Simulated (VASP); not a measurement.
Computed with vdW-DF2, VASP's PBE PAW potentials (set 64) (plane waves; VASP).

VASP input:

### INCAR
```
# general
SYSTEM   = GaSb
PREC     = Accurate
ENCUT    = 520
LREAL    = F
LASPH    = T

# electronic loop
EDIFF    = 1E-7
NELM     = 100
ALGO     = Normal
LMAXMIX  = 4

# smearing
ISMEAR   = 1
SIGMA    = 0.1

# functional
GGA      = ML
LUSE_VDW = T
AGGAC    = 0.0
ZAB_VDW  = -1.8867

# ions
ISIF     = 2

# output
LWAVE    = F
LCHARG   = F
```

File POSCAR:
```
GaSb
1
    0.0000000000     3.1744244060     3.1744244060
    3.1744244060     0.0000000000     3.1744244060
    3.1744244060     3.1744244060     0.0000000000
Ga Sb
1 1
Direct
  0.0000000000   0.0000000000   0.0000000000
  0.2500000000   0.2500000000   0.2500000000
```

**KPOINTS**
```
Automatic mesh
0
gamma
10 10 10
```

POTCAR, in this order: Ga_d Sb (PBE.64 set). Program: vasp_std.

Output

**OUTCAR**
```
 ion  position               nearest neighbor table
   1  0.000  0.000  0.000-   2 2.75   2 2.75   2 2.75   2 2.75
   2  0.250  0.250  0.250-   1 2.75   1 2.75   1 2.75   1 2.75
  LATTYP: Found a face centered cubic cell.
 ALAT       =     6.3488488120
 Subroutine PRICEL returns:
 Original cell was already a primitive cell.
 Subroutine GETGRP returns: Found 24 space group operations
The static configuration has the point symmetry T_d .
The dynamic configuration has the point symmetry T_d .
 Subroutine INISYM returns: Found 24 space group operations
 Subroutine IBZKPT returns following result:
 Found     47 irreducible k-points:

 Following reciprocal coordinates:
            Coordinates               Weight
  0.000000  0.000000  0.000000      1.000000
  0.100000  0.000000  0.000000      8.000000
  0.200000  0.000000  0.000000      8.000000
  0.300000  0.000000  0.000000      8.000000
  0.400000  0.000000  0.000000      8.000000
  0.500000  0.000000  0.000000      4.000000
  0.100000  0.100000  0.000000      6.000000
  0.200000  0.100000  0.000000     24.000000
  0.300000  0.100000  0.000000     24.000000
  0.400000  0.100000  0.000000     24.000000
  0.500000  0.100000  0.000000     24.000000
 -0.400000  0.100000  0.000000     24.000000
 -0.300000  0.100000  0.000000     24.000000
 -0.200000  0.100000  0.000000     24.000000
 -0.100000  0.100000  0.000000     12.000000
  0.200000  0.200000  0.000000      6.000000
  0.300000  0.200000  0.000000     24.000000
  0.400000  0.200000  0.000000     24.000000
  0.500000  0.200000  0.000000     24.000000
 -0.400000  0.200000  0.000000     24.000000
 -0.300000  0.200000  0.000000     24.000000
 -0.200000  0.200000  0.000000     12.000000
  0.300000  0.300000  0.000000      6.000000
  0.400000  0.300000  0.000000     24.000000
...
```

### OSZICAR
```
       N       E                     dE             d eps       ncg     rms          rms(c)
DAV:   1     0.822828206178E+02    0.82283E+02   -0.87794E+03  1222   0.162E+03
DAV:   2     0.430944003237E+01   -0.77973E+02   -0.75897E+02  1327   0.298E+02
DAV:   3    -0.136036222672E+01   -0.56698E+01   -0.56358E+01  1567   0.717E+01
DAV:   4    -0.146291770534E+01   -0.10256E+00   -0.10249E+00  1412   0.107E+01
DAV:   5    -0.146565331175E+01   -0.27356E-02   -0.27356E-02  1600   0.152E+00    0.281E+00
DAV:   6    -0.140688497503E+01    0.58768E-01   -0.88524E-02  1487   0.396E+00    0.161E+00
DAV:   7    -0.138513509703E+01    0.21750E-01   -0.86494E-02  1367   0.225E+00    0.285E-01
DAV:   8    -0.138493658845E+01    0.19851E-03   -0.56838E-03  1495   0.844E-01    0.688E-02
DAV:   9    -0.138502458929E+01   -0.88001E-04   -0.83925E-04  1322   0.337E-01    0.392E-02
DAV:  10    -0.138503690559E+01   -0.12316E-04   -0.76006E-05  1373   0.826E-02    0.886E-03
DAV:  11    -0.138503905013E+01   -0.21445E-05   -0.12340E-05  1497   0.323E-02    0.709E-03
DAV:  12    -0.138503937593E+01   -0.32580E-06   -0.12437E-06  1390   0.105E-02    0.537E-04
DAV:  13    -0.138503936389E+01    0.12039E-07   -0.82821E-08   894   0.343E-03
   1 F= -.13850394E+01 E0= -.13851540E+01  d E =0.344023E-03
```

**OUTCAR**
```
------------------------ aborting loop because EDIFF is reached ----------------------------------------
  FORCE on cell =-STRESS in cart. coord.  units (eV):
  Direction    XX          YY          ZZ          XY          YZ          ZX
  --------------------------------------------------------------------------------------
  Total        0.4441599      0.4441599      0.4441599      0.0000000      0.0000000      0.0000000
  in kB       11.1230767     11.1230767     11.1230767      0.0000000      0.0000000      0.0000000
  external PRESSURE =      11.1230767 kB  Pullay stress =       0.0000000 kB
  volume of cell :       63.98
      direct lattice vectors                 reciprocal lattice vectors
     0.000000000  3.174424406  3.174424406    -0.157508870  0.157508870  0.157508870
     3.174424406  0.000000000  3.174424406     0.157508870 -0.157508870  0.157508870
     3.174424406  3.174424406  0.000000000     0.157508870  0.157508870 -0.157508870
  FREE ENERGIE OF THE ION-ELECTRON SYSTEM (eV)
  ---------------------------------------------------
  free  energy   TOTEN  =        -1.3850393639 eV

  energy  without entropy=       -1.3853833869  energy(sigma->0) =       -1.38515404
```
(Selected blocks of OUTCAR.)

OUTCAR:
```
 val. band max:        3.7273720674   @ k =   0.1000   0.0000   0.0000

 cond. band min:       3.8668670980   @ k =   0.0000   0.0000   0.0000


 Fermi energy:         3.8523907968

 k-point     1 :       0.0000    0.0000    0.0000
  band No.  band energies     occupation
      1     -11.0810      2.00000
      2     -11.0810      2.00000
      3     -11.0810      2.00000
      4     -11.0468      2.00000
      5     -11.0468      2.00000
      6      -6.9618      2.00000
      7       2.8197      2.00000
      8       3.8669      0.75781
      9       3.8669      0.75781
     10       3.8669      0.75774
     11       6.6540      0.00000
     12       6.6540      0.00000
     13       6.6540      0.00000

 k-point     2 :       0.1000    0.0000    0.0000
  band No.  band energies     occupation
      1     -11.0826      2.00000
      2     -11.0802      2.00000
      3     -11.0802      2.00000
      4     -11.0469      2.00000
      5     -11.0469      2.00000
      6      -6.8733      2.00000
      7       1.8922      2.00000
      8       3.7274      2.07072
      9       3.7274      2.07072
     10       4.3192     -0.00000
     11       6.8514      0.00000
     12       6.8514      0.00000
     13       6.9085      0.00000

 k-point     3 :       0.2000    0.0000    0.0000
  band No.  band energies     occupation
      1     -11.0869      2.00000
      2     -11.0783      2.00000
      3     -11.0783      2.00000
      4     -11.0470      2.00000
      5     -11.0470      2.00000
      6      -6.6176      2.00000
      7       0.5315      2.00000
      8       3.4311      2.00000
      9       3.4311      2.00000
     10       4.3739     -0.00000
     11       7.2513      0.00000
     12       7.2513      0.00000
     13       7.8587      0.00000

 k-point     4 :       0.3000    0.0000    0.0000
  band No.  band energies     occupation
      1     -11.0921      2.00000
      2     -11.0761      2.00000
      3     -11.0761      2.00000
...
```

Unless said otherwise, spin-orbit coupling is left out, though it shifts the bands of the heavy elements here.

The compound is GaSb in the zinc blende structure. Real GaSb is a semiconductor, but this run is gapless: the s-like level at Γ has sunk below the threefold p-like level, which is left partly filled at the Fermi energy. The printed "val. band max" and "cond. band min" are therefore not the edges of a gap. This cell is one point of a volume scan, at 0.97 of the reference volume.
